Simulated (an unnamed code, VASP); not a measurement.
# Cu (Cu(111) on Ta(110), film 8.4 A thick): VASP beside the unnamed code

Wanted: the spread between two codes on one cell, functional and k mesh. The cell is taken from a series of runs on this material, whose earlier steps may have relaxed, scaled, displaced or heated it; both programs get it as it stands.

Program: the unnamed code. Level of theory: plane waves, with VASP 6.6.1 beside it; PBE. Results are calculated unless marked as measured.

## 1. Set-up

The cell holds 55 atoms: 55 Cu. Cell: a = 6.640 Å, b = 9.390 Å, c = 31.687 Å, α = 90.0°, β = 90.0°, γ = 90.0°. It derives from Ta. As first built, before any earlier steps moved the atoms or strained the cell (in the runner's words): Cu(111) slab, 5 repeats (8.4 A between outer planes), strained in the plane by up to 3.6 % to a cell of 62 A^2 of Ta(110) (4 repeats);, lowest layers held; starting gap 2.25 A. Of 4 lateral registries the lowest after a short relaxation was kept. Relaxed with the MACE-MP-0b2 potential. Lattice constants are starting values near those of PBE. Vacuum lies along c.

## 2. VASP: single point, PBE

A single point takes one fixed geometry, so differences don't come from the geometry; what else differs is listed under the comparison.

Lines of VASP's logs that name or quote its potential files are left out.

Input file INCAR:

```
SYSTEM = Cu
PREC = Accurate
ENCUT = 520
EDIFF = 1E-06
NELM = 120
ISMEAR = -1
SIGMA = 0.1
LREAL = Auto
ALGO = Normal
GGA = PE
NBANDS = 352
LASPH = .TRUE.
LORBIT = 11
LWAVE = .FALSE.
LCHARG = .FALSE.
ISIF = 2
GGA_COMPAT = .FALSE.
KPAR = 4
```

Input file POSCAR:

```
Cu
1.0
    6.6400000000      0.0000000000      0.0000000000
    0.0000000000      9.3903800000      0.0000000000
    0.0000000000      0.0000000000     31.6874600000
Cu
55
Direct
    0.9091500000      0.7529000000      0.5208300000
    0.8784500000      0.9112400000      0.5830900000
    0.7381700000      0.7890700000      0.6494400000
    0.9633800000      0.7603800000      0.7155000000
    0.9130400000      0.9129600000      0.7805000000
    0.2015000000      0.5824200000      0.5195600000
    0.1499700000      0.7277800000      0.5849100000
    0.0104800000      0.6058200000      0.6505300000
    0.2357500000      0.5778100000      0.7160200000
    0.1864400000      0.7312500000      0.7809700000
    0.5707400000      0.6527100000      0.5176800000
    0.5141300000      0.8126600000      0.5834300000
    0.3736500000      0.6974400000      0.6500700000
    0.5996000000      0.6692400000      0.7156000000
    0.5499600000      0.8222900000      0.7806000000
    0.8642600000      0.4765700000      0.5183500000
    0.7889700000      0.6293300000      0.5855100000
    0.6454700000      0.5140000000      0.6503300000
    0.8714500000      0.4864100000      0.7158200000
    0.8228000000      0.6399700000      0.7809900000
    0.1391700000      0.3038000000      0.5152300000
    0.0675800000      0.4504900000      0.5848000000
    0.9180500000      0.3328600000      0.6490500000
    0.1432200000      0.3045000000      0.7152900000
    0.0947800000      0.4573400000      0.7811000000
    0.4871500000      0.3997300000      0.5141100000
    0.4253100000      0.5418300000      0.5844600000
    0.2829300000      0.4234500000      0.6502800000
    0.5073800000      0.3956800000      0.7158800000
    0.4588900000      0.5489700000      0.7812900000
    0.7494100000      0.2111600000      0.5110800000
    0.7002700000      0.3602000000      0.5821300000
    0.5554900000      0.2430600000      0.6489000000
    0.7797400000      0.2145900000      0.7150700000
    0.7306500000      0.3665500000      0.7811000000
    0.0087300000      0.0224000000      0.5110900000
    0.9739800000      0.1807300000      0.5797700000
    0.8285800000      0.0634400000      0.6483100000
    0.0529500000      0.0335700000      0.7147800000
    0.0027700000      0.1848200000      0.7806800000
    0.3856800000      0.1143500000      0.5151100000
    0.3405700000      0.2709300000      0.5824900000
    0.1910900000      0.1523600000      0.6480200000
    0.4162000000      0.1235200000      0.7146300000
    0.3667000000      0.2753000000      0.7807800000
    0.6345700000      0.9257700000      0.5164000000
    0.6099000000      0.0905700000      0.5812700000
    0.4650300000      0.9712700000      0.6482200000
    0.6900400000      0.9424700000      0.7146900000
    0.6395600000      0.0941500000      0.7803700000
    0.2786200000      0.8375100000      0.5135500000
    0.2432700000      0.9971900000      0.5811400000
    0.1011100000      0.8814000000      0.6493100000
    0.3267600000      0.8516900000      0.7150400000
    0.2761400000      0.0036200000      0.7804100000
```

Input file KPOINTS:

```
Automatic mesh
0
Gamma
3 2 1
0 0 0
```

The projector-augmented-wave data sets are Cu (PBE family, release 64).

Started as:

```
mpirun -np 8 vasp_std
```

Numbers of over 12 decimals in the logs are rounded to 6 here.

The program printed:

```text
[banner, memory and clock lines left out]
running    8 mpi-ranks, on    1 nodes
[...]
|                                                                             |
|           W    W    AA    RRRRR   N    N  II  N    N   GGGG   !!!           |
|           W    W   A  A   R    R  NN   N  II  NN   N  G    G  !!!           |
|           W    W  A    A  R    R  N N  N  II  N N  N  G       !!!           |
|           W WW W  AAAAAA  RRRRR   N  N N  II  N  N N  G  GGG   !            |
|           WW  WW  A    A  R   R   N   NN  II  N   NN  G    G                |
|           W    W  A    A  R    R  N    N  II  N    N   GGGG   !!!           |
|                                                                             |
|     For optimal performance we recommend to set                             |
|       NCORE = 2 up to number-of-cores-per-socket                            |
|     NCORE specifies how many cores store one orbital (NPAR=cpu/NCORE).      |
|     This setting can greatly improve the performance of VASP for DFT.       |
|     The default, NCORE=1 might be grossly inefficient on modern             |
|     multi-core architectures or massively parallel machines. Do your        |
|     Unfortunately you need to use the default for GW and RPA                |
|     calculations (for HF NCORE is supported but not extensively tested      |
|     yet).                                                                   |
|                                                                             |

 LDA part: xc-table for (Slater+PW92), standard interpolation
 POSCAR, INCAR and KPOINTS ok, starting setup
[...]
entering main loop
       N       E                     dE             d eps       ncg     rms          rms(c)
DAV:   1     0.578973120376E+04    0.57897E+04   -0.25518E+05  2816   0.208E+03
DAV:   2     0.589691876567E+03   -0.52000E+04   -0.50427E+04  2816   0.470E+02
DAV:   3    -0.185155672401E+03   -0.77485E+03   -0.72336E+03  2848   0.229E+02
DAV:   4    -0.237903709174E+03   -0.52748E+02   -0.49855E+02  3040   0.787E+01
[...]
DAV:  32    -0.194674489828E+03   -0.65548E-05   -0.23383E-07  1680   0.226E-03    0.456E-04
DAV:  33    -0.194674491187E+03   -0.13595E-05   -0.74385E-08  1664   0.135E-03    0.242E-04
DAV:  34    -0.194674492174E+03   -0.98653E-06   -0.39360E-08  1600   0.935E-04
   1 F= -.19467449E+03 E0= -.19444014E+03  d E =-.468699E+00
```

From OUTCAR (step 2):

```text
  Total        0.5251105    -11.8098756     -2.9098199    -13.3559492      0.0384555      0.1239669
  in kB        0.4258167     -9.5767297     -2.3595980    -10.8304541      0.0311839      0.1005259
  external PRESSURE =      -3.8368370 kB  Pullay stress =       0.0000000 kB

 POSITION                                       TOTAL-FORCE (eV/Angst)
 -----------------------------------------------------------------------------------
      6.03676      7.07002     16.50378         0.546220      0.004684     -0.267543
      5.83291      8.55689     18.47664        -0.010837     -0.047161     -0.113174
      4.90145      7.40967     20.57910         0.013555     -0.007668     -0.023479
      6.39684      7.14026     22.67238        -0.017104      0.009789     -0.007632
      6.06259      8.57304     24.73206        -0.000954      0.007583      0.035234
      1.33796      5.46915     16.46354         0.209881     -0.383669     -0.104285
      0.99580      6.83413     18.53431         0.011149     -0.052082     -0.132623
      0.06959      5.68888     20.61364         0.024967      0.002089     -0.027453
      1.56538      5.42586     22.68886        -0.013602      0.009065     -0.005394
      1.23796      6.86672     24.74696         0.007433      0.007245      0.026350
      3.78971      6.12919     16.40396        -0.221210      0.308636      0.067433
      3.41382      7.63119     18.48741         0.019899      0.015332     -0.152054
      2.48104      6.54923     20.59907         0.030488     -0.000636     -0.040149
      3.98134      6.28442     22.67555        -0.012823     -0.000817      0.004803
[...]
-----------------------------------------------------------------------------------
    total drift:                                0.001807      0.003035      0.004329

  FREE ENERGIE OF THE ION-ELECTRON SYSTEM (eV)
  ---------------------------------------------------
  free  energy   TOTEN  =      -194.6744921740 eV

  energy  without entropy=     -194.2057934153  energy(sigma->0) =     -194.44014279

[... 1 further part left out ...]
```

This run has no spin polarisation. Its electron count is odd, so without a moment it is a metal by construction.

## 3. The unnamed code: single point, PBE

The unnamed code runs on its default PAW (the set named soft_2) files.

The same cell, functional, mesh and smearing now go to the unnamed code, which takes its cutoff from its data sets.

Input file input.yaml:

```yaml
crystal:
  lattice:
    - [6.64, 0.0, 0.0]
    - [0.0, 9.39038, 0.0]
    - [0.0, 0.0, 31.68746]
  atoms:
    - { symbol: Cu, position: [0.90915, 0.7529, 0.52083] }
    - { symbol: Cu, position: [0.87845, 0.91124, 0.58309] }
    - { symbol: Cu, position: [0.73817, 0.78907, 0.64944] }
    - { symbol: Cu, position: [0.96338, 0.76038, 0.7155] }
    - { symbol: Cu, position: [0.91304, 0.91296, 0.7805] }
    - { symbol: Cu, position: [0.2015, 0.58242, 0.51956] }
    - { symbol: Cu, position: [0.14997, 0.72778, 0.58491] }
    - { symbol: Cu, position: [0.01048, 0.60582, 0.65053] }
    - { symbol: Cu, position: [0.23575, 0.57781, 0.71602] }
    - { symbol: Cu, position: [0.18644, 0.73125, 0.78097] }
    - { symbol: Cu, position: [0.57074, 0.65271, 0.51768] }
    - { symbol: Cu, position: [0.51413, 0.81266, 0.58343] }
    - { symbol: Cu, position: [0.37365, 0.69744, 0.65007] }
    - { symbol: Cu, position: [0.5996, 0.66924, 0.7156] }
    - { symbol: Cu, position: [0.54996, 0.82229, 0.7806] }
    - { symbol: Cu, position: [0.86426, 0.47657, 0.51835] }
    - { symbol: Cu, position: [0.78897, 0.62933, 0.58551] }
    - { symbol: Cu, position: [0.64547, 0.514, 0.65033] }
    - { symbol: Cu, position: [0.87145, 0.48641, 0.71582] }
    - { symbol: Cu, position: [0.8228, 0.63997, 0.78099] }
    - { symbol: Cu, position: [0.13917, 0.3038, 0.51523] }
    - { symbol: Cu, position: [0.06758, 0.45049, 0.5848] }
    - { symbol: Cu, position: [0.91805, 0.33286, 0.64905] }
    - { symbol: Cu, position: [0.14322, 0.3045, 0.71529] }
    - { symbol: Cu, position: [0.09478, 0.45734, 0.7811] }
    - { symbol: Cu, position: [0.48715, 0.39973, 0.51411] }
    - { symbol: Cu, position: [0.42531, 0.54183, 0.58446] }
    - { symbol: Cu, position: [0.28293, 0.42345, 0.65028] }
    - { symbol: Cu, position: [0.50738, 0.39568, 0.71588] }
    - { symbol: Cu, position: [0.45889, 0.54897, 0.78129] }
    - { symbol: Cu, position: [0.74941, 0.21116, 0.51108] }
    - { symbol: Cu, position: [0.70027, 0.3602, 0.58213] }
    - { symbol: Cu, position: [0.55549, 0.24306, 0.6489] }
    - { symbol: Cu, position: [0.77974, 0.21459, 0.71507] }
    - { symbol: Cu, position: [0.73065, 0.36655, 0.7811] }
    - { symbol: Cu, position: [0.00873, 0.0224, 0.51109] }
    - { symbol: Cu, position: [0.97398, 0.18073, 0.57977] }
    - { symbol: Cu, position: [0.82858, 0.06344, 0.64831] }
    - { symbol: Cu, position: [0.05295, 0.03357, 0.71478] }
    - { symbol: Cu, position: [0.00277, 0.18482, 0.78068] }
    - { symbol: Cu, position: [0.38568, 0.11435, 0.51511] }
    - { symbol: Cu, position: [0.34057, 0.27093, 0.58249] }
    - { symbol: Cu, position: [0.19109, 0.15236, 0.64802] }
    - { symbol: Cu, position: [0.4162, 0.12352, 0.71463] }
    - { symbol: Cu, position: [0.3667, 0.2753, 0.78078] }
    - { symbol: Cu, position: [0.63457, 0.92577, 0.5164] }
    - { symbol: Cu, position: [0.6099, 0.09057, 0.58127] }
    - { symbol: Cu, position: [0.46503, 0.97127, 0.64822] }
    - { symbol: Cu, position: [0.69004, 0.94247, 0.71469] }
    - { symbol: Cu, position: [0.63956, 0.09415, 0.78037] }
    - { symbol: Cu, position: [0.27862, 0.83751, 0.51355] }
    - { symbol: Cu, position: [0.24327, 0.99719, 0.58114] }
    - { symbol: Cu, position: [0.10111, 0.8814, 0.64931] }
    - { symbol: Cu, position: [0.32676, 0.85169, 0.71504] }
    - { symbol: Cu, position: [0.27614, 0.00362, 0.78041] }
kpoints:
  mp_grid: { grid: [3, 2, 1] }
hamiltonian:
  xc: pbe
scf:
  occupations: { method: fermi_dirac, width: 0.1 }
output:
  forces: true
  eigenvalues: true
  write_density: true
  write_potential: true
  volumetric_format: npy
```

Started as:

```
dft run input.yaml --threads 11 --pin off --max-ram 102400MiB --backend cuda --events-out ev --progress --plain --runs-dir out
```

The program printed:

```text
Engine: dft, x86_64-unknown-linux-gnu
Pseudopotentials: kind: paw
Pseudopotential: Cu, paw, valence charge 19, recommended cutoff 420 eV (normal), Cu.paw
Functional definition: PBE
  parameter kappa = 0.804
  parameter beta = 0.066725
  exchange = pbe_x(kappa = kappa, mu = beta*pi^2/3)
  correlation = pbe_c(beta = beta)
device memory: the entry about to start is reckoned to put 31.3 GiB on a device that reports 78.6 GiB free
GPU FFT provider: cuFFT
GPU libraries: cuBLAS 13.8.2, cuFFT 12.4.0, cuSOLVER 12.3.4
Crystal: 55 atoms, lattice volume = 1975.780 Å³
Basis set: ecut = 420 eV, 38569 PW (Γ), exchange–correlation on 90×128×432 points (8 copies of the dense FFT grid, shifted against one another)
Bands: 627, of which v1, the nominal top of the filled ones, is band 523 counted from 1 (522 counted from 0)
Symmetry: 1 space group operations
Space group: P1 (ITA 1), of the structure as read, at distance tolerance 1.3e-4 Å
k-points: 4 of 6 (time reversal used)
Non-local potential: Cu, projectors of the file, l = 0: 3, l = 1: 2, l = 2: 3, l = 3: 1
PAW form: soft (Blöchl's): semilocal exchange-correlation on the pseudo side does not see the compensation charge
PAW one-centre angular grid: Cu, 590 points (default); XC on 64 Gauss nodes
Initial density: superposition of atomic densities (neutral atoms: chi_scale 0, normalization atom), corrected by the library's trained network
Initial wavefunctions: pseudopotential atomic-orbital guess
GPU buffer pool allocated for 622080 grid points (all kernels)
GPU transforms: local potential and band sums: pruned to the plane-wave sphere, on 45×64×216
Functional: x = pbe(κ = 0.804, μ = 0.219515), c = pbe(β = 0.066725)
SCF iter   1: F=—  HF=-364373.835168 eV  |F-HF|=—  |Δ(HF+E_count)|=         —  Δρ=1.28e-3  dr2=3.94e-1  ethr=1.77e-3  ⟨swp⟩=6.8  Hψ=9870  notcnv=0  defer=249
preconditioner: auto → LDOS  [metal: Δε(μ)=0.042 eV  Ē_g=8.214 eV  σ=0.100 eV  W_gap=0.11  n_scr=518 (ndim 8)  ℏωp=20.5 eV  f_vac=0.635  D(μ)=13.80/eV (n_scr^D=42)  β→1.0]
SCF iter   2: F=—  HF=-364373.919899 eV  |F-HF|=—  |Δ(HF+E_count)|=   8.47e-2  Δρ=2.33e-3  dr2=1.34e-1  ethr=3.77e-5  ⟨swp⟩=3.2  Hψ=6076  notcnv=0  defer=291
SCF iter   3: F=—  HF=-364373.909258 eV  |F-HF|=—  |Δ(HF+E_count)|=   1.06e-2  Δρ=8.33e-4  dr2=1.78e-2  ethr=1.28e-5  ⟨swp⟩=2.0  Hψ=3378  notcnv=0  defer=291
SCF iter   4: F=—  HF=-364373.919516 eV  |F-HF|=—  |Δ(HF+E_count)|=   1.03e-2  Δρ=5.00e-4  dr2=5.21e-3  ethr=1.71e-6  ⟨swp⟩=2.2  Hψ=3436  notcnv=0  defer=291
SCF iter   5: F=—  HF=-364373.930769 eV  |F-HF|=—  |Δ(HF+E_count)|=   1.13e-2  Δρ=1.57e-4  dr2=4.07e-4  ethr=4.99e-7  ⟨swp⟩=2.5  Hψ=3382  notcnv=0  defer=291
SCF iter   6: F=—  HF=-364373.896725 eV  |F-HF|=—  |Δ(HF+E_count)|=   3.40e-2  Δρ=1.05e-4  dr2=1.50e-4  ethr=3.89e-8  ⟨swp⟩=3.0  Hψ=4395  notcnv=0  defer=291
SCF iter   7: F=—  HF=-364373.910554 eV  |F-HF|=—  |Δ(HF+E_count)|=   1.38e-2  Δρ=2.88e-5  dr2=1.64e-5  ethr=1.44e-8  ⟨swp⟩=2.0  Hψ=3310  notcnv=0  defer=291
SCF iter   8: F=—  HF=-364373.910676 eV  |F-HF|=—  |Δ(HF+E_count)|=   1.22e-4  Δρ=3.38e-5  dr2=1.49e-5  ethr=1.57e-9  ⟨swp⟩=2.0  Hψ=4111  notcnv=0  defer=291
SCF iter   9: F=—  HF=-364373.910676 eV  |F-HF|=—  |Δ(HF+E_count)|=   4.02e-7  Δρ=9.33e-6  dr2=1.60e-6  ethr=1.43e-9  ⟨swp⟩=2.0  Hψ=3458  notcnv=0  defer=291
SCF iter  10: F=-364373.910676 eV  HF=-364373.910675 eV  |F-HF|=9.20e-7  |Δ(HF+E_count)|=   7.69e-7  Δρ=1.50e-6  dr2=3.82e-8  ethr=9.57e-12  ⟨swp⟩=27.2  Hψ=31154  notcnv=0
SCF 1 converged in 10 iterations: F = -364373.910676 eV  dr2 = 3.82e-8
  greatest PAW one-centre occupation: 1.000 electrons in one spin orbital (limit 2), on the Cu atom at site 35 (counted from 0), in its partial waves of l = 0
[...]
k-point 3: bands = [... 519 lower, 1.7850, 1.8925, 2.1137, 2.3262, 2.4491, 2.4893, 2.5028, 2.5701, ... 100 higher]
```

The job ended after 4.7 s (1 × NVIDIA H100 80GB HBM3 with 11 threads of AMD EPYC 7R13 (Zen 3), shared host; peak memory 1.7 GiB).

Reading the cycles: dr2 is the Hartree energy of the density residual (eV), the measure of convergence; HF is the Harris–Foulkes estimate of the energy, which meets the free energy F at convergence.

## 4. Differences

Known differences besides the potentials themselves: the data sets hold 1045 valence electrons in the unnamed code (on its default PAW (the set named soft_2) files) and 605 in VASP; the cutoff is 420 eV in the unnamed code and 520 eV in VASP (PREC = Accurate, projectors in real space). Total energies have different zeros and are not compared.

Forces on 7 of the 55 atoms, those with the largest forces and the largest differences (eV/Å; atoms numbered as in POSCAR):

```tsv
atom	unnamed code x, y, z	VASP x, y, z
Cu1	0.545, 0.004, -0.251	0.546, 0.005, -0.268
Cu6	0.211, -0.384, -0.086	0.210, -0.384, -0.104
Cu16	-0.612, 0.084, -0.037	-0.613, 0.083, -0.054
Cu21	-0.499, -0.073, 0.126	-0.499, -0.074, 0.105
Cu31	0.062, -0.051, 0.496	0.062, -0.052, 0.473
Cu36	0.114, 0.042, 0.533	0.114, 0.042, 0.509
Cu51	0.140, 0.212, 0.391	0.140, 0.212, 0.370
```

The forces differ by 7.5 meV/Å r.m.s., which is 5.9 % of the r.m.s. force of 0.127 eV/Å (both taken over all components). Where the cell holds vacuum, a pressure given here is an average over it and none of the material.

## 5. Results

| Property | Result |
| --- | --- |
| r.m.s. force difference (single point, PBE) | 7.5 meV/Å |

What this shows: The r.m.s. force difference is 7.5 meV/Å (single point, PBE), within the 12 meV/Å picked in this series as the mark of a large difference. The data sets hold unlike numbers of valence electrons (1045 in the unnamed code and 605 in VASP), so part of the differences may come from the potentials. How closely two codes agree says nothing of how well the functional describes the real material.

[Lines on the potential files, build, host, timing and source positions are cut from VASP's logs without a mark.]

[Logs are printed without paths, hosts, clocks, repeated set-up lines and the standing remarks that a program may print on its own settings, such as how far it seeks lower states.]

[Hosts, paths, dates, database ids (printed as entryN), source tags and the programs' standing remarks are cut or masked in the printed files.]

[VASP runs that did not converge can be left out without a line of their own.]
